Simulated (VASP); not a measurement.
Given:

```
CELL_PARAMETERS angstrom
     -2.52963     2.52963     8.92548
      2.52963    -2.52963     8.92548
      2.52963     2.52963    -8.92548
ATOMIC_POSITIONS crystal
  Sr 0.00000 0.50000 0.50000
  Sr 0.50000 0.00000 0.50000
  Sr 0.32191 0.32191 0.00000
  Sr 0.67809 0.67809 0.00000
  Sb 0.13467 0.13467 0.00000
  Sb 0.86533 0.86533 0.00000
```

Method: PBEsol GGA, VASP's PBE PAW potentials (set 64) (plane waves; VASP). Numerical set-up: 300 eV cut-off, 4×4×4 Γ-centred mesh, Fermi-Dirac smearing of 0.10 eV, potentials Sr_sv Sb.

At this cut-off the stress carries a Pulay error, which pulls relaxed volumes low.

### Question
Which forces act on the atoms, in eV/Å?

### Answer

```csv
atom,Fx,Fy,Fz
Sr1,0.000,0.000,0.000
Sr2,0.000,0.000,0.000
Sr3,0.000,0.000,-0.021
Sr4,0.000,0.000,0.021
Sb5,0.000,0.000,-0.069
Sb6,0.000,0.000,0.069
```

### Question
Give the stress tensor in GPa (positive for a compressed cell).

### Answer

```
-1.31   0.00   0.00
 0.00  -1.31   0.00
 0.00   0.00  -1.53
```
The pressure is its mean diagonal, -1.38 GPa.

The structure comes from a computed database's Sr2Sb entry; how it stands against other phases isn't given here. The cell was not relaxed at this level. The k-mesh is coarse (spacing up to 0.44 per Å, 2π included), so the numbers may not be converged in it.
